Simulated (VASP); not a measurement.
Consider the following.

```xyz
6
Lattice="-2.9338 2.9338 2.3408 2.9338 -2.9338 2.3408 2.9338 2.9338 -2.3408" Properties=species:S:1:pos:R:3 pbc="T T T"
Al     0.9307     2.0032     2.3408
Al     2.0032     0.9307     0.0000
Al     0.9307     3.8645     0.0000
Al     2.0032    -0.9307     2.3408
Cu     0.0000     0.0000     1.1704
Cu     0.0000     0.0000     3.5112
```

Method: PBE GGA, VASP's PBE PAW potentials (set 64) (plane waves; VASP). Run with 300 eV cut-off, 7×7×7 Γ-centred mesh, Gaussian smearing of 0.20 eV, potentials Al Cu.

At this cut-off the stress carries a Pulay error, which pulls relaxed volumes low. Energy and stress use the plane-wave basis of the starting cell.

Task: The ions, cell shape and volume are relaxed. Give the cell that the relaxation ends in.

Result: 
```xyz
6
Lattice="-3.0068 3.0068 2.4215 3.0068 -3.0068 2.4215 3.0068 3.0068 -2.4215" Properties=species:S:1:pos:R:3 pbc="T T T"
Al     0.9504     2.0564     2.4215
Al     2.0564     0.9504     0.0000
Al     0.9504     3.9572     0.0000
Al     2.0564    -0.9504     2.4215
Cu     0.0000     0.0000     1.2108
Cu     0.0000     0.0000     3.6323
```
Space group I4/mcm (140), at a tolerance of 0.03 Å.

Task: How do energy and volume change from the first to the last step?

Result: The energy (σ→0) changes by -44.6 meV/atom and the volume by +8.7 %, in 6 ionic steps.

```csv
step,E(σ→0) (eV),max force (eV/Å),pressure (GPa),volume (Å³)
1,-23.0113,0.141,12.32,80.59
2,-23.1411,0.044,-7.52,93.25
3,-23.2786,0.017,-0.16,87.74
4,-23.2786,0.019,0.13,87.60
5,-23.2788,0.006,0.13,87.57
6,-23.2788,0.007,-0.01,87.57
```

The structure comes from a computed database's Al2Cu entry, but the starting cell was scaled and is compressed (12.32 GPa at the first step), so most of the volume change undoes that compression; how the phase stands against other phases isn't given here. This run relaxes it. Symmetry was kept, so distortions that lower it aren't found. The run is one of a series of settings (EDIFFG = -0.01, IBRION = 2, ISIF = 3, NSW = 50 against the base run), some of them coarse on purpose.
